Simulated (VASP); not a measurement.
Given:

```
ZrN
1.0
    0.00000     2.26424     2.26424
    2.26424     0.00000     2.26424
    2.26424     2.26424     0.00000
Zr N
1 1
Direct
  0.50000   0.50000   0.50000
  0.00000   0.00000   0.00000
```

Calculation: LDA (Ceperley-Alder, Perdew-Zunger), VASP's LDA PAW potentials (set 64) (plane waves; VASP 6.6.1). Numerical set-up: 650 eV cut-off, 13×13×13 Γ-centred mesh, first-order Methfessel-Paxton smearing of 0.10 eV, potentials Zr_sv N.

Finite-difference elastic constants of metals are sensitive to mesh and smearing; shear constants can be off by tens of GPa.

Question: Give the elastic stiffness tensor with the ions relaxed (GPa, in the frame of the cell).

Answer: 
```tsv
	xx	yy	zz	yz	xz	xy
xx	617	117	117	0.0	0.0	0.0
yy	117	617	117	0.0	0.0	0.0
zz	117	117	617	0.0	0.0	0.0
yz	0.0	0.0	0.0	130	0.0	0.0
xz	0.0	0.0	0.0	0.0	130	0.0
xy	0.0	0.0	0.0	0.0	0.0	130
```

Question: Estimate the Hill bulk modulus, Hill shear modulus, Young's modulus, Poisson's ratio.

Answer: 
```json
{
 "hill_bulk_modulus": "284 GPa",
 "hill_shear_modulus": "170 GPa",
 "Young's modulus": "424 GPa",
 "Poisson's ratio": "0.251"
}
```

The structure comes from a computed database's ZrN entry (Fm-3m); how it stands against other phases isn't given here. It was relaxed first. The electron count is odd and the run is not spin-polarised, which forces a metal.
